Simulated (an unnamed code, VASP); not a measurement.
Two plane-wave programs on Hf4Br

INCAR

```
ALGO = Normal
EDIFF = 1E-6
EDIFFG = -0.04
ENCUT = 600
GGA = PE
IBRION = 2
ISIF = 3
ISMEAR = 0
LASPH = True
LCHARG = False
LREAL = False
LWAVE = False
NELM = 80
NSW = 90
PREC = Accurate
SIGMA = 0.1
```

File KPOINTS:

```
k-points
0
Gamma
  4 4 4
```

POSCAR

```
Hf4Br
1.0
    4.7231042800      0.0000000000      0.0000000000
    0.0000000000      4.7231042800      0.0000000000
    0.0000000000      0.0000000000      4.7231042800
Hf Br
4 1
Direct
    0.5000000000      0.5000000000      0.5000000000
    0.0000000000      0.5000000000      0.5000000000
    0.5000000000      0.0000000000      0.5000000000
    0.5000000000      0.5000000000      0.0000000000
    0.0000000000      0.0000000000      0.0000000000
```

Input for the unnamed code:

```yaml
crystal:
  lattice:
    - [4.72310428, 0.0, 0.0]
    - [0.0, 4.72310428, 0.0]
    - [0.0, 0.0, 4.72310428]
  atoms:
    - { symbol: Hf, position: [0.5, 0.5, 0.5] }
    - { symbol: Hf, position: [0.0, 0.5, 0.5] }
    - { symbol: Hf, position: [0.5, 0.0, 0.5] }
    - { symbol: Hf, position: [0.5, 0.5, 0.0] }
    - { symbol: Br, position: [0.0, 0.0, 0.0] }
basis:
  ecutwfc: 420
kpoints:
  mp_grid: { grid: [4, 4, 4] }
hamiltonian:
  xc: pbe
scf:
  occupations: { method: gaussian, width: 0.1 }
  lower_state_search: "off"
output:
  forces: true
  stress: true
  eigenvalues: true
relax:
  adjacent_minimum: "off"
  f_tol: 0.04
  max_steps: 70
  cell: { stress_tol: 0.4 }
```

Change from the starting cell: species swapped into the Mn4N type (Pm-3m, No. 221).

Alike in both runs: task relaxation of cell and atoms; functional PBE; k mesh 4 × 4 × 4; occupations gaussian, width 0.1 eV; no spin polarisation.

```csv
,VASP,unnamed code
version,VASP 6.6.1,unnamed code
potentials or method,"VASP PAW PBE potentials, release 64 (Hf_pv, Br)","scalar-relativistic, plane waves, PAW"
plane-wave cutoff (eV),600,420
valence electrons in the cell,47,111
```

```tsv
	VASP	unnamed code	unnamed code less VASP
gap on the k mesh at the Fermi level, each at its own relaxed structure (eV)	none	none	-
relaxed volume (Å³/atom)	28.99	29.00	+0.015
relaxed cell length with the largest relative difference (Å)	5.253	5.254	+0.0009
energy change over the relaxation (meV/atom)	-600	-625	-25.3
```

A gap of «none» marks a metal or a gap that the smearing closes. The two sets of potentials don't hold the same shells in valence.

Caveats: the volume moved by over 15 % (VASP); an odd number of electrons without spin polarisation forces a metal; a magnetic or distorted state may lie lower. Spin-orbit coupling is left out, which matters for the levels of Hf.

Time and hardware:

|  | unnamed code | VASP |
| --- | --- | --- |
| wall time | 59 s | not given |
| run on | 1 thread | 1 core |
| processor | Intel Xeon at 2.5 GHz (Skylake/Cascade Lake) | Intel Xeon 6975P-C (Granite Rapids) |
| launch command | `dft run input.yaml --threads 1 --pin off --max-ram 2560MiB --backend cpu --events-out ev --progress --plain --runs-dir out` | `mpirun -np 1 vasp_std > vasp.out` |

Each time is that of a single run on a shared host, so it is rough. The unnamed code's time covers its whole relaxation, of 5 steps. The unnamed code was a development build. These times show the scale of the cost.
